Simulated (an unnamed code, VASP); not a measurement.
Be6Ge in VASP and in the unnamed code

```
Be Ge
1.0
     4.90109    0.00000    0.00000
     0.00000    4.90109    0.00000
     0.00000    0.00000    4.90109
Be Ge
6 1
Direct
  0.80216 0.50000 0.50000
  0.19784 0.50000 0.50000
  0.50000 0.50000 0.80216
  0.50000 0.50000 0.19784
  0.50000 0.19784 0.50000
  0.50000 0.80216 0.50000
  0.00000 0.00000 0.00000
```

Change from the starting cell: species swapped into the EuB6 type (Pm-3m, No. 221).

Alike in both runs: functional PBE; k mesh 8 × 8 × 8; occupations gaussian, width 0.1 eV; no spin polarisation.

The unnamed code relaxed the structure, and its values are those at the end. VASP's run is a single point on that final structure, the one shown.

```csv
,VASP,unnamed code
version,VASP 6.6.1,unnamed code
potentials or method,"VASP PAW PBE potentials, release 64 (Be, Ge_d)","scalar-relativistic, plane waves, PAW"
plane-wave cutoff (eV),520,420
valence electrons in the cell,26,26
```

|  | VASP | unnamed code | unnamed code less VASP |
| --- | --- | --- | --- |
| gap on the k mesh at the Fermi level (eV) | none | none | - |
| pressure (GPa) | 0.0 | 0.0 | -0.01 |
| rms of the force components (eV/Å) | 0.003 | 0.004 | +0.0008 |

A gap of «none» marks a metal or a gap that the smearing closes.

How long it took:

|  | VASP | unnamed code |
| --- | --- | --- |
| wall time | not given | 21 s |
| run on | 1 core | 1 thread |
| processor | Intel Xeon 6975P-C (Granite Rapids) | Arm Neoverse V1 |
| launch command | `mpirun -np 1 vasp_std > vasp.out` | `dft run input.yaml --threads 1 --pin off --max-ram 2048MiB --backend cpu --events-out ev --progress --plain --runs-dir out` |

Each run was timed once on a host shared with other jobs, which can slow it. The unnamed code's time covers its whole relaxation, of 3 steps. The unnamed code was a development build.
